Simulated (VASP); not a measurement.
Calculation: PBE GGA, VASP's PBE PAW potentials (set 64) (plane waves; VASP).

VASP ran on this input.

KPOINTS:
```
Automatic mesh
0
G
6 6 6
```

**INCAR**
```
SYSTEM = Mg2Ge
PREC = Accurate; ENCUT = 480; LREAL = .False.
LASPH = .True.
EDIFF = 1E-6; NELM = 100; ALGO = Normal
LMAXMIX = 4
ISMEAR = 0; SIGMA = 0.05
GGA = PE
IBRION = 2; NSW = 60; ISIF = 3
EDIFFG = -0.02
LWAVE = .False.; LCHARG = .False.
```

File POSCAR:
```
Mg2Ge
1
   -0.0000000000     3.2095038309     3.2095038309
    3.2095038309    -0.0000000000     3.2095038309
    3.2095038309     3.2095038309     0.0000000000
Mg Ge
2 1
Direct
  0.7500000000   0.7500000000   0.7500000000
  0.2500000000   0.2500000000   0.2500000000
  0.0000000000   0.0000000000   1.0000000000
```

POTCAR, in this order: Mg Ge (PBE.64 set). Program: vasp_std.

Predict the energy per atom (σ→0), band gap (on the k-mesh).

| Item | Value |
|---|---|
| energy per atom (σ→0) | -2.769 eV/atom |
| band gap (on the k-mesh) | 0.14 eV |

**OSZICAR**
```
...
DAV:   6    -0.837902295099E+01    0.42456E+00   -0.94268E-01   288   0.394E+00    0.167E+00
DAV:   7    -0.830719929209E+01    0.71824E-01   -0.41303E-01   336   0.277E+00    0.636E-01
DAV:   8    -0.830648311976E+01    0.71617E-03   -0.11165E-02   256   0.691E-01    0.113E-01
DAV:   9    -0.830640782831E+01    0.75291E-04   -0.35129E-04   336   0.123E-01    0.686E-02
DAV:  10    -0.830645494864E+01   -0.47120E-04   -0.27694E-04   288   0.826E-02    0.242E-02
DAV:  11    -0.830645003359E+01    0.49151E-05   -0.66666E-05   312   0.355E-02    0.461E-03
DAV:  12    -0.830645009501E+01   -0.61417E-07   -0.26400E-06   304   0.104E-02
   1 F= -.83064501E+01 E0= -.83063974E+01  d E =-.830645E+01
```

The structure comes from a computed database's Mg2Ge entry (Fm-3m); how it stands against other phases isn't given here. It was relaxed first. The start is the result of an earlier pass.
